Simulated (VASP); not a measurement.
Method: PBE GGA, VASP's PBE PAW potentials (set 64) (plane waves; VASP 6.6.1).

A VASP calculation is set up with these files.

### POSCAR
```
K
1.0
 -1.9108491107   1.9108491107   1.9108491107
  1.9108491107  -1.9108491107   1.9108491107
  1.9108491107   1.9108491107  -1.9108491107
K
1
direct
  0.0000000000   0.0000000000   0.0000000000
```

**INCAR**
```
! general
SYSTEM  = K
PREC    = Accurate
ENCUT   = 500   ! plane-wave cut-off (eV)
LREAL   = .FALSE.   ! projection in real space or not
LASPH   = .TRUE.

! electronic loop
EDIFF   = 1E-6
NELM    = 100
ALGO    = Normal

! smearing
ISMEAR  = 1   ! Methfessel-Paxton
SIGMA   = 0.1   ! width (eV)

! functional
GGA     = PE   ! PBE

! ions
IBRION  = 2
NSW     = 40
ISIF    = 3   ! ions, shape and volume
EDIFFG  = -0.02
PSTRESS = 300   ! kbar

! output
LWAVE   = .FALSE.
LCHARG  = .FALSE.
```

KPOINTS:
```
Automatic mesh
0
Gamma
  13 13 13
0 0 0
```

POTCAR, in this order: K_sv (PBE.64 set). Program: vasp_std.

The run wrote:

### OUTCAR
```
 ion  position               nearest neighbor table
   1  0.000  0.000  0.000-
  LATTYP: Found a body centered cubic cell.
 ALAT       =     3.8216982214
 Subroutine PRICEL returns:
 Original cell was already a primitive cell.
 Subroutine GETGRP returns: Found 48 space group operations
The static configuration has the point symmetry O_h .
The dynamic configuration has the point symmetry O_h .
 Subroutine INISYM returns: Found 48 space group operations
 Subroutine IBZKPT returns following result:
 Found     84 irreducible k-points:

 Following reciprocal coordinates:
            Coordinates               Weight
  0.000000  0.000000  0.000000      1.000000
  0.076923  0.000000  0.000000     12.000000
  0.153846  0.000000  0.000000     12.000000
  0.230769  0.000000  0.000000     12.000000
  0.307692  0.000000  0.000000     12.000000
  0.384615  0.000000  0.000000     12.000000
  0.461538  0.000000  0.000000     12.000000
  0.076923  0.076923  0.000000     24.000000
  0.153846  0.076923 -0.000000     48.000000
  0.230769  0.076923  0.000000     48.000000
...
```

### OSZICAR
```
       N       E                     dE             d eps       ncg     rms          rms(c)
DAV:   1     0.477931334402E+02    0.47793E+02   -0.43696E+03  1344   0.972E+02
DAV:   2     0.125174586753E+01   -0.46541E+02   -0.46237E+02  1400   0.231E+02
DAV:   3     0.333397613145E+00   -0.91835E+00   -0.88813E+00  2080   0.315E+01
DAV:   4     0.312985447937E+00   -0.20412E-01   -0.19840E-01  1864   0.292E+00
DAV:   5     0.312859209324E+00   -0.12624E-03   -0.12611E-03  2256   0.166E-01    0.641E+00
DAV:   6     0.315214290064E+00    0.23551E-02   -0.26382E-02  1488   0.183E+00    0.421E+00
DAV:   7     0.308427994193E+00   -0.67863E-02   -0.35317E-02  2152   0.201E+00    0.350E-01
DAV:   8     0.309467388879E+00    0.10394E-02   -0.57366E-03  1496   0.922E-01    0.116E-01
DAV:   9     0.309470064368E+00    0.26755E-05   -0.19866E-04  2136   0.149E-01    0.777E-02
DAV:  10     0.309462389996E+00   -0.76744E-05   -0.38273E-06  1696   0.249E-02    0.105E-02
DAV:  11     0.309462684131E+00    0.29414E-06   -0.43099E-07  1296   0.839E-03
   1 F= 0.55352273E+01 E0= 0.55350774E+01  d E =0.553523E+01
       N       E                     dE             d eps       ncg     rms          rms(c)
DAV:   1    -0.400507252106E+01   -0.43145E+01   -0.13621E+02  1544   0.141E+02    0.203E+01
DAV:   2     0.808969026161E+00    0.48140E+01   -0.10224E+01  1360   0.366E+01    0.861E+00
DAV:   3     0.146180904246E+01    0.65284E+00   -0.30930E+00  2088   0.161E+01    0.342E+00
DAV:   4     0.140728564728E+01   -0.54523E-01   -0.20613E-01  1968   0.299E+00    0.158E+00
DAV:   5     0.135547788943E+01   -0.51808E-01   -0.67738E-02  1856   0.872E-01    0.524E-01
DAV:   6     0.134611108126E+01   -0.93668E-02   -0.10237E-02  2048   0.841E-01    0.182E-01
DAV:   7     0.134618839809E+01    0.77317E-04   -0.66374E-04  1616   0.253E-01    0.436E-02
DAV:   8     0.134617797270E+01   -0.10425E-04   -0.27649E-05  1920   0.548E-02    0.205E-02
DAV:   9     0.134617316919E+01   -0.48035E-05   -0.15826E-05  2008   0.227E-02    0.517E-03
DAV:  10     0.134617338781E+01    0.21862E-06   -0.20164E-07   768   0.448E-03
   2 F= 0.53621983E+01 E0= 0.53622275E+01  d E =-.173029E+00
       N       E                     dE             d eps       ncg     rms          rms(c)
DAV:   1     0.962443576146E+00   -0.38373E+00   -0.44084E+00  1592   0.253E+01    0.380E+00
DAV:   2     0.111056639230E+01    0.14812E+00   -0.36677E-01  1632   0.722E+00    0.109E+00
DAV:   3     0.113907594977E+01    0.28510E-01   -0.14003E-01  1912   0.333E+00    0.967E-01
DAV:   4     0.113507326952E+01   -0.40027E-02   -0.43560E-03  2152   0.483E-01    0.384E-01
DAV:   5     0.113309948473E+01   -0.19738E-02   -0.69405E-03  1880   0.479E-01    0.108E-01
DAV:   6     0.113317845765E+01    0.78973E-04   -0.13458E-04  2128   0.835E-02    0.106E-02
DAV:   7     0.113317828934E+01   -0.16830E-06   -0.70027E-06  2192   0.159E-02
   3 F= 0.53519009E+01 E0= 0.53523038E+01  d E =-.183326E+00
       N       E                     dE             d eps       ncg     rms          rms(c)
DAV:   1     0.111299006743E+01   -0.20188E-01   -0.36307E-02  1600   0.230E+00    0.306E-01
DAV:   2     0.111421311094E+01    0.12230E-02   -0.29697E-03  1576   0.651E-01    0.942E-02
DAV:   3     0.111443627997E+01    0.22317E-03   -0.12138E-03  1904   0.312E-01    0.772E-02
DAV:   4     0.111440977416E+01   -0.26506E-04   -0.37609E-05  2200   0.569E-02    0.246E-02
DAV:   5     0.111440095930E+01   -0.88149E-05   -0.44296E-05  1848   0.417E-02    0.746E-03
DAV:   6     0.111440244613E+01    0.14868E-05   -0.60901E-07   744   0.892E-03    0.784E-04
DAV:   7     0.111440227484E+01   -0.17128E-06   -0.17334E-07   680   0.300E-03
   4 F= 0.53518746E+01 E0= 0.53522478E+01  d E =-.183353E+00
```

OUTCAR:
```
------------------------ aborting loop because EDIFF is reached ----------------------------------------
  FORCE on cell =-STRESS in cart. coord.  units (eV):
  Direction    XX          YY          ZZ          XY          YZ          ZX
  --------------------------------------------------------------------------------------
  Total        4.2260739      4.2260739      4.2260739     -0.0000000      0.0000000      0.0000000
  in kB      299.1930322    299.1930322    299.1930322     -0.0000000      0.0000000      0.0000000
  external PRESSURE =      -0.8069678 kB  Pullay stress =     300.0000000 kB
  volume of cell :       22.63
      direct lattice vectors                 reciprocal lattice vectors
    -1.781881160  1.781881160  1.781881160     0.000000000  0.280602327  0.280602327
     1.781881160 -1.781881160  1.781881160     0.280602327  0.000000000  0.280602327
     1.781881160  1.781881160 -1.781881160     0.280602327  0.280602327  0.000000000
 POSITION                                       TOTAL-FORCE (eV/Angst)
 -----------------------------------------------------------------------------------
      0.00000     -0.00000      0.00000         0.000000      0.000000     -0.000000
 -----------------------------------------------------------------------------------
    total drift:                                0.000000      0.000000      0.000000
  FREE ENERGIE OF THE ION-ELECTRON SYSTEM (eV)
  ---------------------------------------------------
  free  energy   TOTEN  =         1.1144022748 eV

  energy  without entropy=        1.1155220302  energy(sigma->0) =        1.11477553
  enthalpy is  TOTEN    =         5.3518745674 eV   P V=        4.2374722925

 reached required accuracy - stopping structural energy minimisation
```
(Selected blocks of OUTCAR.)

### CONTCAR
```
K
   1.00000000000000
    -1.7818811597172104    1.7818811597172102    1.7818811597172104
     1.7818811597172104   -1.7818811597172102    1.7818811597172104
     1.7818811597172104    1.7818811597172102   -1.7818811597172104
  K
     1
Direct
     0.0000000000000000    0.0000000000000000    0.0000000000000000
```

**OUTCAR**
```
 val. band max:        4.7255924445   @ k =  -0.4615   0.4615   0.1538

 cond. band min:       4.7436056753   @ k =   0.3077   0.1538  -0.0000


 Fermi energy:         4.7280734224

 k-point     1 :       0.0000    0.0000    0.0000
  band No.  band energies     occupation
      1     -28.2932      2.00000
      2     -10.6439      2.00000
      3     -10.6439      2.00000
      4     -10.6439      2.00000
      5       1.3848      2.00000
      6       9.3163      0.00000
      7       9.3163      0.00000
      8       9.3163      0.00000

 k-point     2 :       0.0769    0.0000    0.0000
  band No.  band energies     occupation
      1     -28.2680      2.00000
      2     -10.7821      2.00000
      3     -10.6782      2.00000
      4     -10.6467      2.00000
      5       1.6230      2.00000
      6       9.1217      0.00000
      7       9.2014      0.00000
      8       9.5321      0.00000

 k-point     3 :       0.1538    0.0000    0.0000
  band No.  band energies     occupation
      1     -28.1976      2.00000
      2     -11.1473      2.00000
      3     -10.7718      2.00000
      4     -10.6545      2.00000
      5       2.2660      2.00000
      6       8.6437      0.00000
      7       8.6934      0.00000
      8      10.1641      0.00000

 k-point     4 :       0.2308    0.0000    0.0000
  band No.  band energies     occupation
      1     -28.0960      2.00000
      2     -11.6263      2.00000
      3     -10.9003      2.00000
      4     -10.6656      2.00000
      5       3.1116      2.00000
      6       7.9598      0.00000
      7       8.0774      0.00000
      8      11.1667      0.00000

 k-point     5 :       0.3077    0.0000    0.0000
  band No.  band energies     occupation
      1     -27.9852      2.00000
      2     -12.0994      2.00000
      3     -11.0324      2.00000
      4     -10.6778      2.00000
      5       3.8284      2.00000
      6       7.5677      0.00000
      7       7.5679      0.00000
...
```

Energy and stress use the plane-wave basis of the starting cell.

The crystal is K in the bcc structure. This run relaxes it under an external pressure of 30 GPa, where bcc is a hypothetical phase: real potassium leaves this structure at lower pressure. Symmetry was kept, so distortions that lower it aren't found.
